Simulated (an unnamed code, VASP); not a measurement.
## ZrNb3 in VASP and in the unnamed code

The input INCAR:

```
PREC = Accurate ; ENCUT = 600
EDIFF = 1E-6 ; ISMEAR = 0
SIGMA = 0.1 ; LREAL = F
LASPH = T ; NELM = 100
ALGO = Normal ; ISIF = 3
LWAVE = F ; LCHARG = F
GGA = PE ; IBRION = 2
NSW = 90 ; EDIFFG = -0.04
```

File KPOINTS:

```
regular mesh
0
Gamma
  4 4 4
```

Contents of POSCAR:

```
ZrNb3
1.0
    3.9661167935      0.0000000000      0.0000000000
    0.0000000000      3.9661167935      0.0000000000
    0.0000000000      0.0000000000      3.9661167935
Zr Nb
1 3
Direct
    0.0000000000      0.0000000000      0.0000000000
    0.0000000000      0.5000000000      0.5000000000
    0.5000000000      0.0000000000      0.5000000000
    0.5000000000      0.5000000000      0.0000000000
```

Input for the unnamed code:

```yaml
crystal:
  lattice:
    - [3.9661167935, 0.0, 0.0]
    - [0.0, 3.9661167935, 0.0]
    - [0.0, 0.0, 3.9661167935]
  atoms:
    - { symbol: Zr, position: [0.0, 0.0, 0.0] }
    - { symbol: Nb, position: [0.0, 0.5, 0.5] }
    - { symbol: Nb, position: [0.5, 0.0, 0.5] }
    - { symbol: Nb, position: [0.5, 0.5, 0.0] }
basis:
  ecutwfc: 420
kpoints:
  mp_grid: { grid: [4, 4, 4] }
hamiltonian:
  xc: pbe
scf:
  occupations: { method: gaussian, width: 0.1 }
  lower_state_search: "off"
output:
  forces: true
  stress: true
  eigenvalues: true
relax:
  adjacent_minimum: "off"
  f_tol: 0.04
  max_steps: 70
  cell: { stress_tol: 0.4 }
```

Alike in both runs: task relaxation of cell and atoms; functional PBE; k mesh 4 × 4 × 4; occupations gaussian, width 0.1 eV; no spin polarisation.

```csv
,VASP,unnamed code
version,VASP 6.6.1,unnamed code
potentials or method,"VASP PAW PBE potentials, release 64 (Zr_sv, Nb_sv)","scalar-relativistic, plane waves, PAW"
plane-wave cutoff (eV),600,420
valence electrons in the cell,51,51
```

|  | VASP | unnamed code | unnamed code less VASP |
| --- | --- | --- | --- |
| gap on the k mesh at the Fermi level, each at its own relaxed structure (eV) | none | none | - |
| relaxed volume (Å³/atom) | 19.55 | 19.54 | -0.013 |
| relaxed cell length with the largest relative difference (Å) | 4.276 | 4.276 | -0.0009 |
| energy change over the relaxation (meV/atom) | -470 | -475 | -5.1 |

A gap of «none» marks a metal or a gap that the smearing closes.

Caveats: the k mesh is coarse (spacing up to 0.40 Å⁻¹), so the values aren't converged; the volume moved by over 15 % (VASP).

How long it took:

- unnamed code: 6.8 s of wall time on 1 thread of an Arm Neoverse V2, started by `dft run input.yaml --threads 1 --pin off --max-ram 2560MiB --backend cpu --events-out ev --progress --plain --runs-dir out`.

Each run was timed once on a shared host, so it is rough. The unnamed code's time covers its whole relaxation, of 5 steps. The unnamed code was a development build.
